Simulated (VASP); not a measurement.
# ZrFe5Co14 in VASP: further runs, part 2 of 2

VASP 6.6.1. The steps go on from the part before.

## (4) Single point, PBE

File INCAR:

```
ALGO = Normal
EDIFF = 1E-7
ENCUT = 520
GGA = PE
ISIF = 2
ISMEAR = -1
ISYM = 0
LASPH = T
LCHARG = F
LREAL = Auto
LWAVE = F
NBANDS = 105
NELM = 100
PREC = Accurate
SIGMA = 0.0896
```

File KPOINTS:

```
Automatic mesh
0
Gamma
  1 1 1
  0.25 0.25 0.25
```

File POSCAR:

```
ZrFe5Co14
1.0
    6.0449880000     -0.0587590000     -0.2216450000
   -0.0587590000      6.4854100000     -0.0245630000
   -0.2216450000     -0.0245630000      6.0708720000
Co Fe Zr
14 5 1
Direct
    0.7329430541      0.0974382543      0.1735955789
    0.8557329644      0.5671763410      0.7593168634
    0.8574916796      0.8573457178      0.4790594706
    0.3502822333      0.2688495446      0.2317425004
    0.7431220661      0.4282319875      0.3742989397
    0.5502212276      0.4408419354      1.0053025635
    0.2257207137      0.7474531268      0.6188111953
    0.5031871997      0.7118190982      0.2967439174
    0.5814540678      0.7823520735      0.7472744115
    0.8411595519      0.7146637671      0.1242864444
    0.7064146379      0.1808709097      0.7943162044
    0.9532570841      0.9505874766      0.8671617433
    0.5138203932      0.0774274553      0.4715718881
    0.4647480545      0.4280710928      0.5755166297
    0.1807820562      0.9300807597      0.2203512136
    0.3289001493      0.0487787342      0.8893558002
    0.2568931202      0.6634415513      0.9748682216
    0.9707585744      0.3153840279      0.0795067928
    0.1484044257      0.5711548990      0.3150510135
    0.0874944595      0.1954069516      0.5796568418
```

Potentials or basis: VASP PAW PBE potentials, release 64 (Co, Fe, Zr_sv).

Command:

```sh
$ cat potpaw_PBE.64/Co/POTCAR potpaw_PBE.64/Fe/POTCAR potpaw_PBE.64/Zr_sv/POTCAR > POTCAR
$ mpirun -np 1 vasp_std > vasp.out
```

OUTCAR:

```text
EDIFF = 1E-7
   ENCUT = 520
   GGA = PE
   ISIF = 2
   ISMEAR = -1
   ISYM = 0
   LASPH = T
   LREAL = Auto
   NELM = 100
   PREC = Accurate

 ion  position               nearest neighbor table
   1  0.733  0.097  0.174-  18 2.11  13 2.32  11 2.37   5 2.46   3 2.51  12 2.56  10 2.60   4 2.63
                             6 2.68  16 2.90  15 2.93   8 2.97  20 3.20
   2  0.856  0.567  0.759-   9 2.19  10 2.42   5 2.54   3 2.55   6 2.59  12 2.61  18 2.61  11 2.66
                            14 2.68   7 2.70  17 2.73  20 3.05
   3  0.857  0.857  0.479-  10 2.33   7 2.45  12 2.45   9 2.46   8 2.50   1 2.51  13 2.54   2 2.55
                            20 2.62  15 2.63  19 2.81   5 2.91  11 3.03
   4  0.350  0.269  0.232-  13 2.12   6 2.19  14 2.37  19 2.40  15 2.41  18 2.44  16 2.51   1 2.63
                             5 2.66  20 2.77   8 3.02  17 3.05
   5  0.743  0.428  0.374-  14 2.15   8 2.39  18 2.45   6 2.45   1 2.46  10 2.50   2 2.54  19 2.65
                             4 2.66  13 2.73  20 2.82   3 2.91  11 3.04
   6  0.550  0.441  0.005-   4 2.19  17 2.31  11 2.36   5 2.45   8 2.52  10 2.54   2 2.59  14 2.62
                             1 2.68  18 2.69   9 2.73  16 2.91
   7  0.226  0.747  0.619-  19 2.18  17 2.23   9 2.24   3 2.45  14 2.57  16 2.58  12 2.67   8 2.68
                            15 2.70   2 2.70  13 2.92  20 3.04
   8  0.503  0.712  0.297-  19 2.33  10 2.36  17 2.39   5 2.39  15 2.45   3 2.50   6 2.52  14 2.53
                            13 2.59   7 2.68   9 2.78   1 2.97   4 3.02
   9  0.581  0.782  0.747-   2 2.19   7 2.24   3 2.46  16 2.52  12 2.54  13 2.57  14 2.58  17 2.59
                            11 2.69  10 2.72   6 2.73   8 2.78
  10  0.841  0.715  0.124-  12 2.32  19 2.33   3 2.33   8 2.36   2 2.42  15 2.49   5 2.50   6 2.54
                             1 2.60   9 2.72  18 2.74  17 2.76
  11  0.706  0.181  0.794-  12 2.16  13 2.30   6 2.36   1 2.37  18 2.42  14 2.51  16 2.53   2 2.66
                             9 2.69  20 2.73   3 3.03   5 3.04
  12  0.953  0.951  0.867-  11 2.16  10 2.32  16 2.34   3 2.45  15 2.47  20 2.54   9 2.54   1 2.56
                             2 2.61   7 2.67  18 2.68  17 2.69
  13  0.514  0.077  0.472-   4 2.12  11 2.30   1 2.32  14 2.39   3 2.54   9 2.57   8 2.59  15 2.60
                             5 2.73  20 2.83  16 2.85   7 2.92
  14  0.465  0.428  0.576-   5 2.15   4 2.37  13 2.39  11 2.51   8 2.53   7 2.57   9 2.58  19 2.58
                             6 2.62   2 2.68  20 2.71
  15  0.181  0.930  0.220-  17 2.35  16 2.39   4 2.41  19 2.41   8 2.45  12 2.47  10 2.49  13 2.60
                             3 2.63   7 2.70  20 2.86  18 2.93   1 2.93
  16  0.329  0.049  0.889-  12 2.34  15 2.39  20 2.50   4 2.51   9 2.52  11 2.53   7 2.58  17 2.59
                            13 2.85   1 2.90   6 2.91  18 3.08
  17  0.257  0.663  0.975-   7 2.23  19 2.29   6 2.31  15 2.35   8 2.39   9 2.59  16 2.59  12 2.69
                             2 2.73  10 2.76  18 2.92   4 3.05
  18  0.971  0.315  0.080-   1 2.11  19 2.37  11 2.42   4 2.44   5 2.45   2 2.61  12 2.68   6 2.69
                            10 2.74  17 2.92  15 2.93  16 3.08  20 3.17  20 3.26
  19  0.148  0.571  0.315-   7 2.18  17 2.29   8 2.33  10 2.33  18 2.37   4 2.40  15 2.41  14 2.58
                             5 2.65   3 2.81  20 2.96
  20  0.087  0.195  0.580-  16 2.50  12 2.54   3 2.62  14 2.71  11 2.73   4 2.77   5 2.82  13 2.83
                            15 2.86  19 2.96   7 3.04   2 3.05  18 3.17   1 3.20  18 3.26

IMPORTANT INFORMATION: All symmetrisations will be switched off!
NOSYMM: (Re-)initialisation of all symmetry stuff for point group C_1.

----------------------------------------------------------------------------------------

                                     Primitive cell

  volume of cell :     237.6600

  direct lattice vectors                    reciprocal lattice vectors
     6.044988000 -0.058759000 -0.221645000     0.165663105  0.001523869  0.006054456
[... 88 lines left out ...]
 SYSTEM =  unknown system
   PREC   = accura    normal or accurate (medium, high low for compatibility)
   ISTART =      0    job   : 0-new  1-cont  2-samecut
   ICHARG =      2    charge: 1-file 2-atom 10-const
   ISPIN  =      1    spin polarized calculation?
   LNONCOLLINEAR =      F non collinear calculations
   LSORBIT =      F    spin-orbit coupling
   LASPH  =      T    aspherical Exc in radial PAW
   ENCUT  =  520.0 eV  38.22 Ry    6.18 a.u.  11.25 12.06 11.30*2*pi/ulx,y,z
   NELM   =    100;   NELMIN=  2; NELMDL= -5     # of ELM steps
   EDIFF  = 0.1E-06   stopping-criterion for ELM
   LREAL  =      T    real-space projection
   EDIFFG = 0.1E-05   stopping-criterion for IOM
   NSW    =      0    number of steps for IOM
   IBRION =     -1    ionic relax: 0-MD 1-quasi-New 2-CG
   NFREE  =      0    steps in history (QN), initial steepest desc. (CG)
   ISIF   =      2    stress and relaxation
   ISYM   =      0    0-nonsym 1-usesym 2-fastsym
   POTIM  = 0.5000    time-step for ionic-motion
   TEBEG  =    0.0;   TEEND  =   0.0 temperature during run
   PSTRESS=    0.0 pullay stress
   NELECT =     178.0000    total number of electrons
   NUPDOWN=      -1.0000    fix difference up-down
   EMIN   =  10.00;   EMAX   =-10.00  energy-range for DOS
   EFERMI =   0.00;   METHOD = LEGACY
   ISMEAR =    -1;   SIGMA  =   0.09  broadening in eV -4-tet -1-fermi 0-gaus
   EFERMI_NEDOS =   21; number of points for ismear=-14 and -15
   IALGO  =     38    algorithm
   IMIX   =      4    mixing-type and parameters
     AMIX     =   0.40;   BMIX     =  1.00
     AMIX_MAG =   1.60;   BMIX_MAG =  1.00
  volume/ion in A,a.u.               =      11.88        80.19
  Fermi-wavevector in a.u.,A,eV,Ry     =   1.486721  2.809495 30.073493  2.210339
  Thomas-Fermi vector in A             =   2.599972
   LORBIT       =      0    0 simple, 1 ext, 2 COOP (PROOUT), +10 PAW based schemes
   GGA     = PE    functional components
   LHFCALC =     F    Hartree Fock is set to
   AEXX    =    0.0000 exact exchange contribution
   IVDW    =     0    specifies the selected vdW correction
   LEPSILON=     F    determine dielectric tensor
   LRPA    =     F    only Hartree local field effects (RPA)
 non-spin polarized calculation
  energy-cutoff  :      520.00
  volume of cell :      237.66
 maximum number of plane-waves:      6394
 NGX is ok and might be reduce to    48
   NGX = 23   NGY = 25   NGZ = 23

 number of electron     178.0000009 magnetization

 Free energy of the ion-electron system (eV)
  ---------------------------------------------------
  ext. energy  EPLUGINS =         0.00000000
  ---------------------------------------------------
  free energy    TOTEN  =      -140.88362262 eV

  energy without entropy =     -139.53150129  energy(sigma->0) =     -140.20756196

 E-fermi :   8.6294     XC(G=0): -12.9290

 val. band max:        8.6243878368   @ k =   0.2500   0.2500   0.2500
 cond. band min:       8.6604172643   @ k =   0.2500   0.2500   0.2500
 fundamental gap:      0.0360294275
 Fermi energy:         8.6293954854

 k-point     1 :       0.2500    0.2500    0.2500
  band No.  band energies     occupation
      1     -39.9442      2.00000
      2     -18.0598      2.00000
      3     -18.0321      2.00000
      4     -18.0183      2.00000
      5       1.1504      2.00000
      6       2.6638      2.00000
[... 93 lines left out ...]
    100       8.9985      0.03199
    101       9.0594      0.01633
 [bands above 101 left out]

------------------------ aborting loop because EDIFF is reached ----------------------------------------

  FORCE on cell =-STRESS in cart. coord.  units (eV):
  Direction    XX          YY          ZZ          XY          YZ          ZX
  --------------------------------------------------------------------------------------
  -------------------------------------------------------------------------------------
  Total       -7.3149710    -18.2036928     -3.8521784     -0.9053115     -3.1049952      0.5282144
  in kB      -49.3136478   -122.7196249    -25.9693402     -6.1031291    -20.9322281      3.5609409
  external PRESSURE =     -66.0008710 kB  Pullay stress =       0.0000000 kB

 VOLUME and BASIS-vectors are now :
 -----------------------------------------------------------------------------
  energy-cutoff  :      520.00
  volume of cell :      237.66
      direct lattice vectors                 reciprocal lattice vectors
     6.044988000 -0.058759000 -0.221645000     0.165663105  0.001523869  0.006054456
    -0.058759000  6.485410000 -0.024563000     0.001523869  0.154208637  0.000679570
    -0.221645000 -0.024563000  6.070872000     0.006054456  0.000679570  0.164944778

 POSITION                                       TOTAL-FORCE (eV/Angst)
 -----------------------------------------------------------------------------------
      4.38643      0.58460      0.88903        -1.172973     -1.381593      0.048652
      4.97127      3.60944      4.40611         1.466108     -0.858507     -0.399215
      5.02697      5.49809      2.69719        -0.054570     -0.722420      0.032584
      2.05029      1.71733      1.32264        -0.938294      0.852820     -1.546829
      4.38404      2.72440      2.09709         1.355783     -0.172839     -0.706437
      3.29900      2.82658     -0.10059         0.872492      0.398946     -0.993550
[... 12 lines left out ...]
      0.79371      3.68771      1.86571        -0.852214     -0.919453      0.134673
      0.38894      1.24792      3.49483        -0.333259      1.061880     -0.940618
 -----------------------------------------------------------------------------------
    total drift:                               -0.000008      0.000205     -0.003104

  FREE ENERGIE OF THE ION-ELECTRON SYSTEM (eV)
  ---------------------------------------------------
  free  energy   TOTEN  =      -140.8836226222 eV

  energy  without entropy=     -139.5315012905  energy(sigma->0) =     -140.20756196
```

Run time: 3.7 min. Hardware: 1 thread of AMD EPYC 7R43 (Zen 3), shared host; peak memory 0.31 GiB.

What came out:

```
Free energy   : -140.8836 eV
Pressure      : -6.6 GPa
Largest force : 2.538 eV/Å
```

Forces on the atoms (eV/Å):
```
Co  -1.173 -1.382  0.049
Co   1.466 -0.859 -0.399
Co  -0.055 -0.722  0.033
Co  -0.938  0.853 -1.547
Co   1.356 -0.173 -0.706
Co   0.872  0.399 -0.994
Co  -0.667  1.132 -0.006
Co   0.034  0.793  0.815
Co  -0.364  0.774  0.584
Co  -0.181 -0.736 -0.447
Co  -1.131  0.831 -0.603
Co   0.463 -1.024  0.847
Co   0.411 -2.031  1.466
Co  -0.999  1.282  1.770
Fe  -0.579 -0.130 -0.004
Fe   1.641 -0.238  0.570
Fe  -0.329  0.154 -0.149
Fe   1.359  0.934 -0.473
Fe  -0.852 -0.919  0.135
Zr  -0.333  1.062 -0.941
```

Caveat: the k points lie up to 1.04 Å⁻¹ apart; the atoms stand as in a frame of molecular dynamics; the run has no spin polarisation. Spin polarisation is off, so any magnetic state and its effect on volume and gap are missing.

## (5) Single point, PBE

File INCAR:

```
SYSTEM = ZrFe5Co14
PREC = Accurate
ENCUT = 520
EDIFF = 1E-7
ISMEAR = -1
SIGMA = 0.0896
LREAL = Auto
LASPH = .TRUE.
NELM = 100
ALGO = Normal
ISIF = 2
LWAVE = .FALSE.
LCHARG = .TRUE.
GGA = PE
LELF = .TRUE.
LVHAR = .TRUE.
NBANDS = 105
ISYM = 0
```

KPOINTS is that of step 4.

File POSCAR:

```
ZrFe5Co14
1.0
    6.0449880000     -0.0587590000     -0.2216450000
   -0.0587590000      6.4854100000     -0.0245630000
   -0.2216450000     -0.0245630000      6.0708720000
Co Fe Zr
14 5 1
Direct
    0.7073954131      0.0470464327      0.1407628522
    0.9224613887      0.5699737491      0.7163434215
    0.8283919845      0.8326879756      0.4614843232
    0.3497218002      0.2925733455      0.1809549876
    0.7133471475      0.4298779295      0.3360362268
    0.5954659917      0.4652955392      0.9693179356
    0.2253949453      0.7858337678      0.6006674325
    0.4793016836      0.7499052386      0.2844785303
    0.5719825309      0.7829312692      0.7886317170
    0.8251711699      0.7038664204      0.0787806323
    0.6959504405      0.2413314212      0.7455465638
    0.9534918909      0.9692048716      0.8250920608
    0.4541449925      0.0358157441      0.5024500120
    0.4371733300      0.4917234208      0.5938656729
    0.1745788068      0.9447428665      0.1986629332
    0.3476079387      0.0260396317      0.8986521497
    0.2596065750      0.6414538520      0.9712984445
    0.9929750083      0.3051935101      0.0773856563
    0.1152280578      0.5478132414      0.3117204019
    0.1028826604      0.2333899321      0.5841353901
```

Command:

```sh
$ cat potpaw_PBE.64/Co/POTCAR potpaw_PBE.64/Fe/POTCAR potpaw_PBE.64/Zr_sv/POTCAR > POTCAR
$ mpirun -np 1 vasp_std > vasp.out
```

Wall time 3.2 min (1 thread of AMD EPYC 7R43 (Zen 3), shared host); peak memory 0.3 GiB.

It converged, with:

```yaml
Free_energy: -141.3506 eV
Pressure: -8.1 GPa
Largest_force: 2.291 eV/Å
```

Forces on the atoms (eV/Å):
```
Co  -0.118  0.788 -0.361
Co  -0.485  0.228  0.329
Co   0.302  0.206 -0.168
Co   1.093 -0.396  0.647
Co   0.772 -0.257  0.769
Co  -0.959 -0.808  0.188
Co  -1.199  0.010  0.011
Co   0.151 -1.117  0.062
Co   1.339  0.549 -0.400
Co   1.540  0.592  1.345
Co   0.198 -1.289 -0.500
Co  -0.536 -0.864  1.080
Co   1.542  1.523 -0.742
Co   0.431 -0.467 -1.209
Fe  -1.292 -0.102  0.645
Fe   0.316  0.572  0.380
Fe  -1.280 -0.007 -0.744
Fe  -1.260 -0.504 -1.210
Fe   0.073  1.546  0.728
Zr  -0.628 -0.204 -0.849
```

Stress tensor (GPa, compression positive):
```
-6.46  0.09  2.22
 0.09 -8.94  0.77
 2.22  0.77 -8.98
```

Levels at points of the mesh, in eV from the Fermi level:
| k point | band 85 | band 86 | band 87 | band 88 | band 89 | band 90 | band 91 | band 92 | band 93 | band 94 |
| --- | --- | --- | --- | --- | --- | --- | --- | --- | --- | --- |
| (0.25, 0.25, 0.25) | -0.16 | -0.14 | -0.10 | -0.08 | -0.05 | 0.03 | 0.08 | 0.12 | 0.14 | 0.19 |

Caveat: the k points lie up to 1.04 Å⁻¹ apart; the atoms stand as in a frame of molecular dynamics; the run has no spin polarisation.

## (6) Single point, PBE

File INCAR:

```
PREC = Accurate ; ENCUT = 520
EDIFF = 1E-6 ; ISMEAR = -1
SIGMA = 0.0896 ; LREAL = Auto
LASPH = True ; NELM = 80
ALGO = Normal ; ISIF = 2
LWAVE = False ; LCHARG = False
GGA = PE ; NBANDS = 105
ISYM = 0
```

KPOINTS is that of step 5.

File POSCAR:

```
ZrFe5Co14
1.0
    6.0449880000     -0.0587590000     -0.2216450000
   -0.0587590000      6.4854100000     -0.0245630000
   -0.2216450000     -0.0245630000      6.0708720000
Co Fe Zr
14 5 1
Direct
    0.7161129608      0.0663444511      0.1141100448
    0.8979069114      0.5819650063      0.7712640596
    0.8487960566      0.8436304342      0.4593024686
    0.3656962339      0.2751540455      0.1901173918
    0.7479738213      0.3795484268      0.3445820478
    0.5877667896      0.4504386339      0.9899292382
    0.2461672815      0.8303281613      0.5966297919
    0.4880035158      0.7145293873      0.2983526130
    0.5940022492      0.7997085948      0.7683971711
    0.8450587630      0.7142456956      0.1096921606
    0.7192102627      0.2197926082      0.7157148305
    0.9499200910      0.9539073129      0.8302190960
    0.4943547951      0.0802864345      0.4608822825
    0.4705732991      0.4540898998      0.5678769095
    0.1322721769      0.9435226697      0.2347504961
    0.3228519468      0.0196006018      0.9344331373
    0.2503478994      0.6526888845      0.9260605984
    0.9835708071      0.3017289584      0.0625073169
    0.1577692060      0.5861099613      0.3344885833
    0.1381721945      0.2235779325      0.5618490920
```

Potentials or basis: VASP PAW PBE potentials, release 64 (Co, Fe, Zr_sv).

Command:

```sh
$ cat potpaw_PBE.64/Co/POTCAR potpaw_PBE.64/Fe/POTCAR potpaw_PBE.64/Zr_sv/POTCAR > POTCAR
$ mpirun -np 1 vasp_std > vasp.out
```

Wall time 4.2 min (1 thread of AMD EPYC 7R43 (Zen 3), shared host); peak memory 0.31 GiB.

The run converged. Its results:

- Free energy: -141.0110 eV
- Pressure: -7.0 GPa
- Largest force: 2.543 eV/Å

Forces on the atoms (eV/Å):
```
Co  -0.688 -0.240  0.322
Co   0.235 -1.126 -1.643
Co  -0.336  0.074  0.694
Co  -0.746  1.152 -0.146
Co   0.479  0.285  0.208
Co   0.296  0.160 -1.794
Co  -0.439 -0.086  0.159
Co   0.947  0.782 -0.650
Co  -0.345 -0.203  0.468
Co  -0.287 -0.808  0.148
Co   0.503  0.067  1.343
Co   0.489 -0.156  0.837
Co   1.349 -1.718 -0.054
Co   0.087  1.856  0.915
Fe   0.842 -0.104 -1.184
Fe   1.066 -0.035 -0.238
Fe   0.141 -0.103  1.326
Fe   0.709  0.570 -0.294
Fe  -2.073 -1.029 -1.055
Zr  -2.230  0.661  0.638
```

Stress tensor (GPa, compression positive):
```
 -2.99   2.57   1.30
  2.57 -12.02  -1.01
  1.30  -1.01  -5.88
```

Levels at points of the mesh, in eV from the Fermi level:
| k point | band 87 | band 88 | band 89 | band 90 | band 91 | band 92 |
| --- | --- | --- | --- | --- | --- | --- |
| (0.25, 0.25, 0.25) | -0.09 | -0.05 | -0.02 | 0.04 | 0.06 | 0.09 |

Caveat: the k points lie up to 1.04 Å⁻¹ apart; the atoms stand as in a frame of molecular dynamics; the run has no spin polarisation.

## (7) Summary

```csv
cell,smearing,pressure (GPa),largest force (eV/Å)
"as given, atomic positions A",fermi-dirac 0.162 eV,-3.9,4.27
"as given, atomic positions B",fermi-dirac 0.162 eV,-2.7,4.28
"as given, atomic positions C",fermi-dirac 0.0896 eV,-6.6,2.54
"as given, atomic positions D",fermi-dirac 0.0896 eV,-8.1,2.29
"as given, atomic positions E",fermi-dirac 0.0896 eV,-7.0,2.54
```

Alike in all rows: task single point; level PBE; potentials or basis VASP PAW PBE potentials, release 64 (Co, Fe, Zr_sv); no spin polarisation; k mesh 1 × 1 × 1, shifted; cutoff (eV) 520.

Caveats: all runs use coarse meshes; the atoms stand as in a frame of molecular dynamics; the run has no spin polarisation.

Total energies depend on the potentials used, so only differences within one code and one set of settings carry meaning.
